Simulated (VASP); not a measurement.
Input of a VASP 6.6.1 run:

File INCAR:

```
SYSTEM = MgIBr
PREC = Accurate ; ENCUT = 520
EDIFF = 1E-6 ; ISMEAR = 0
SIGMA = 0.1 ; LREAL = .False.
LASPH = .True. ; NELM = 80
ALGO = Fast ; ISIF = 2
LWAVE = .False. ; LCHARG = .True.
LDIPOL = .True. ; IDIPOL = 3
DIPOL = 0.5 0.5 0.500 ; GGA = PE
IVDW = 12 ; LELF = .True.
LVHAR = .True. ; LVACPOTAV = .True.
NBANDS = 15
```

File KPOINTS:

```
regular mesh
0
Gamma
  6 6 1
  0 0 0
```

The input POSCAR:

```
MgIBr
1.0
    3.9924175188      0.0000000000      0.0000000000
   -1.9962087594      3.4575349938      0.0000000000
    0.0000000000      0.0000000000     32.0000000000
Mg Br I
1 1 1
Direct
    0.0000000000      0.0000000000      0.5029854079
    0.3333333333      0.6666666667      0.5483204175
    0.6666666667      0.3333333333      0.4486941746
```

Potentials or basis: VASP PAW PBE potentials, release 64 (Mg, Br, I).

Run with:

```sh
$ cat potpaw_PBE.64/Mg/POTCAR potpaw_PBE.64/Br/POTCAR potpaw_PBE.64/I/POTCAR > POTCAR
$ mpirun -np 1 vasp_std > vasp.out
```

Task: What does it give for the dispersion energy per atom?

Result: -0.215 eV.

Task: Estimate the largest force.

Result: 0.011 eV/Å.

Forces in eV/Å, atoms in the order of the input:
```
Mg   0.000  0.000  0.001
Br   0.000  0.000 -0.011
I    0.000  0.000  0.011
```

Timing: the PBE+D3(BJ) single point behind this (3 atoms in its input) needed 1.9 min of wall time on one MPI rank of Intel Xeon 6975P-C (Granite Rapids). The host was shared with other jobs.
